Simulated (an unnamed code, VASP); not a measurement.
# Cross-check of In39Ga9As20P28 (InP/InGaAs (001) superlattice, 14 and 10 atomic planes, on InP) between VASP and the unnamed code, part 2 of 2

One calculation is typed for both programs; each brings its own data sets. How far apart do they land? Of the first pair: The structure shown is the start of the unnamed-code relaxation below; VASP solves that cell, so the two are compared at the walk's first step.

VASP 6.6.1 and the unnamed code.

So far. Step 3 (VASP: single point, PBE, start cell, pair 1): The run ends at a pressure of 0.66 GPa, with forces up to 1.6 eV/Å.

### 4. Comparison

Known differences besides the potentials themselves: the data sets hold 1064 valence electrons in the unnamed code (on its default PAW (the set named soft_2) files) and 864 in VASP; the cutoff is 420 eV in the unnamed code and 400 eV in VASP (PREC = Accurate, projectors in real space). Total energies have different zeros and are not compared.

Forces on 9 of the 96 atoms, those with the largest forces and the largest differences (eV/Å; atoms numbered as in POSCAR):

```
atom        unnamed x, y, z           VASP x, y, z
 In4    0.137, 0.342, 1.110    0.137, 0.345, 1.124
As70   1.326, -0.781, 0.191   1.325, -0.778, 0.183
As73  -0.789, 1.186, -0.388  -0.796, 1.173, -0.395
As74    0.850, 1.208, 0.048    0.846, 1.207, 0.040
As75  -0.140, 0.120, -1.238  -0.139, 0.119, -1.236
As77   -1.263, 0.980, 0.275   -1.262, 0.977, 0.274
As80   0.376, -1.169, 0.414   0.381, -1.165, 0.409
As81  0.896, -0.990, -0.198  0.886, -0.997, -0.194
As82  -0.800, 0.863, -0.127  -0.810, 0.854, -0.134
```

The forces differ by 3.3 meV/Å r.m.s., which is 0.9 % of the r.m.s. force of 0.365 eV/Å (both taken over all components).

### 5. The unnamed code: relaxation, PBE

This run makes the geometry at which the two programs are then compared. The cell compared in this pair holds 2539.53 Å³, against 2544.14 Å³ for the pair before.

The structure compared here is the end of the unnamed-code relaxation.

This is the run of step 2 again, met here at its other cell.

### 6. VASP: single point, PBE, cell relaxed in part, pair 2

The same cell, functional, mesh and smearing now go to VASP, with its own data sets.

The input, INCAR:

```
SYSTEM = In39Ga9As20P28
PREC = Accurate
ENCUT = 500
EDIFF = 1E-06
NELM = 120
ISMEAR = -1
SIGMA = 0.025
LREAL = Auto
ALGO = Normal
GGA = PE
NBANDS = 504
LORBIT = 11
LWAVE = .FALSE.
LCHARG = .FALSE.
ISIF = 2
LASPH = .TRUE.
GGA_COMPAT = .FALSE.
KPAR = 4
```

The input, POSCAR:

```
In39Ga9As20P28
1.0
    8.4287100000      0.0000000000      0.0000000000
    0.0000000000      8.4287100000      0.0000000000
    0.0000000000      0.0000000000     35.7463430000
In P As Ga
39 28 20 9
Direct
    0.9997300000      0.0056800000      0.0000400000
    0.2492800000      0.2491100000      0.0844900000
    0.2493400000      0.7502300000      0.0829000000
    0.4996800000      0.0058300000      0.0000800000
    0.9996300000      0.9983700000      0.1669500000
    0.2498700000      0.2497200000      0.2495400000
    0.2499000000      0.7496500000      0.2500000000
    0.4998500000      0.9984100000      0.1667200000
    0.0002800000      0.0005000000      0.3329100000
    0.2490500000      0.2502900000      0.4170300000
    0.2491100000      0.7491700000      0.4157400000
    0.4990600000      0.0005200000      0.3331300000
    0.9967800000      0.9974200000      0.4986800000
    0.2524600000      0.2469800000      0.5801400000
    0.2520300000      0.7521900000      0.5810500000
    0.5025600000      0.9973700000      0.4985400000
    0.9980000000      0.9955200000      0.6669400000
    0.2542100000      0.2485800000      0.7490800000
    0.0001500000      0.0032800000      0.8328800000
    0.2517300000      0.7454900000      0.9139900000
    0.4997400000      0.4933700000      0.0014900000
    0.7501900000      0.7502200000      0.0829500000
    0.7502500000      0.2490800000      0.0843600000
    0.9997500000      0.4934400000      0.0002000000
    0.4998600000      0.5009100000      0.1666300000
    0.7495000000      0.7496500000      0.2502000000
    0.7495200000      0.2497100000      0.2496500000
    0.9996200000      0.5009500000      0.1667600000
    0.4990700000      0.4989000000      0.3328900000
    0.7501700000      0.7491100000      0.4153600000
[... 60 atom lines left out ...]
    0.4994200000      0.0044700000      0.8335300000
    0.7474900000      0.7527300000      0.5798800000
    0.7443500000      0.2486500000      0.7507600000
    0.4994700000      0.4944900000      0.8328300000
    0.7479800000      0.2523800000      0.9134600000
    0.0000900000      0.4935300000      0.8313200000
```

The input, KPOINTS:

```
Automatic mesh
0
Gamma
2 2 1
0 0 0
```

Potentials, in the order of the species: In_d, P, As and Ga_d (PBE family, release 64).

Command:

```console
> mpirun -np 8 vasp_std
```

Numbers of over 12 decimals in the logs are rounded to 6 here.

Output:

```text
[banner, memory and clock lines left out]
running    8 mpi-ranks, on    1 nodes
[...]
[... a notice as in an earlier step ...]

 LDA part: xc-table for (Slater+PW92), standard interpolation
 POSCAR, INCAR and KPOINTS ok, starting setup
[...]
entering main loop
       N       E                     dE             d eps       ncg     rms          rms(c)
DAV:   1     0.106748603230E+05    0.10675E+05   -0.34226E+05  4032   0.198E+03
DAV:   2     0.204445672800E+04   -0.86304E+04   -0.84617E+04  4032   0.568E+02
DAV:   3    -0.795866838701E+02   -0.21240E+04   -0.19906E+04  4632   0.257E+02
DAV:   4    -0.384309119679E+03   -0.30472E+03   -0.29287E+03  5136   0.841E+01
[...]
DAV:  17    -0.392193118650E+03    0.33122E-05   -0.47252E-05  5080   0.323E-02    0.246E-02
DAV:  18    -0.392193118689E+03   -0.39261E-07   -0.12741E-05  5448   0.797E-03    0.219E-02
DAV:  19    -0.392193118753E+03   -0.64363E-07   -0.69787E-07  2464   0.327E-03
   1 F= -.39219312E+03 E0= -.39218336E+03  d E =-.195144E-01
```

Parts of OUTCAR (step 6):

```text
  FREE ENERGIE OF THE ION-ELECTRON SYSTEM (eV)
  ---------------------------------------------------
  free  energy   TOTEN  =      -392.1931187533 eV

  energy  without entropy=     -392.1736043816  energy(sigma->0) =     -392.18336157
```

The run ends at a pressure of 0.43 GPa, with forces up to 0.016 eV/Å.

### 7. Comparison

What differs besides the data sets and the points named for the pairs above, as far as they apply: the data sets hold 1064 valence electrons in the unnamed code (on its default PAW (the set named soft_2) files) and 864 in VASP; the cutoff is 420 eV in the unnamed code and 500 eV in VASP (PREC = Accurate, projectors in real space). Total energies have different zeros and are not compared.

Compared:

```
              quantity  unnamed  VASP  difference
        pressure (GPa)    0.43   0.43        0.00
gap on the k mesh (eV)   0.055  0.054      +0.002
```

The largest component of a force difference here is 16 meV/Å. A gap on the mesh is an upper bound, since the band edges may lie between its points.

### 8. Results

```json
{
  "r.m.s. force difference (single point, PBE, start cell, pair 1)": "0.91 % of the r.m.s. force",
  "difference in gap on the k mesh (single point, PBE, cell relaxed in part, pair 2)": "0.0016 eV"
}
```

What this shows: The r.m.s. force difference is 0.91 % of the r.m.s. force (single point, PBE, start cell, pair 1), within the 3 % picked in this series as the mark of a large difference. The data sets hold unlike numbers of valence electrons (1064 in the unnamed code and 864 in VASP), so part of the differences may come from the potentials. Such differences can come from data sets, numerical settings and the points named under the comparisons, not from the functional's error against experiment.

[Lines on the potential files, build, host, timing and source positions are cut from VASP's logs without a mark.]

[Logs are printed without paths, hosts, clocks, repeated set-up lines and the standing remarks that a program may print on its own settings, such as how far it seeks lower states.]

[Hosts, paths, dates, database ids (printed as entryN), source tags and the programs' standing remarks are cut or masked in the printed files.]

[VASP runs that did not converge can be left out without a line of their own.]
